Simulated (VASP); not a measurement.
Calculation: optB88-vdW, VASP's PBE PAW potentials (set 64) (plane waves; VASP).

VASP input:

KPOINTS:
```
Automatic mesh
0
Gamma
7 7 10
0 0 0
```

**POSCAR**
```
IrO2
1.0
  4.6187290964   0.0000000000   0.0000000000
  0.0000000000   4.6187290964   0.0000000000
  0.0000000000   0.0000000000   3.2632059610
Ir O
2 4
Cartesian
  0.0000000000   0.0000000000   0.0000000000
  2.3093645482   2.3093645482   1.6316029805
  1.4257260247   1.4257260247   0.0000000000
  3.7350905729   0.8836385235   1.6316029805
  0.8836385235   3.7350905729   1.6316029805
  3.1930030717   3.1930030717   0.0000000000
```

**INCAR**
```
SYSTEM  =  IrO2
PREC  =  Accurate; ENCUT  =  520; LREAL  =  .FALSE.
LASPH  =  .TRUE.
EDIFF  =  1E-7; NELM  =  100; ALGO  =  Normal
LMAXMIX  =  6
ISMEAR  =  1; SIGMA  =  0.1
GGA  =  BO; LUSE_VDW  =  .TRUE.; AGGAC  =  0.0
PARAM1  =  0.1833333333; PARAM2  =  0.22
IBRION  =  2; NSW  =  30; ISIF  =  4
EDIFFG  =  -0.01
LWAVE  =  .FALSE.; LCHARG  =  .FALSE.
```

POTCAR, in this order: Ir O (PBE.64 set). Program: vasp_std.

**Question.** What will the output report for the number of irreducible k-points (NKPTS), largest plane-wave count, number of space-group operations, FFT grid (NGX, NGY, NGZ)?

**Answer.** 
- number of irreducible k-points (NKPTS): 60
- largest plane-wave count: 1892
- number of space-group operations: 16
- FFT grid (NGX, NGY, NGZ): 36 × 36 × 24

The compound is IrO2 in the rutile structure. This cell is one point of a volume scan, at 1.06 of the reference volume. Symmetry was kept, so distortions that lower it aren't found.
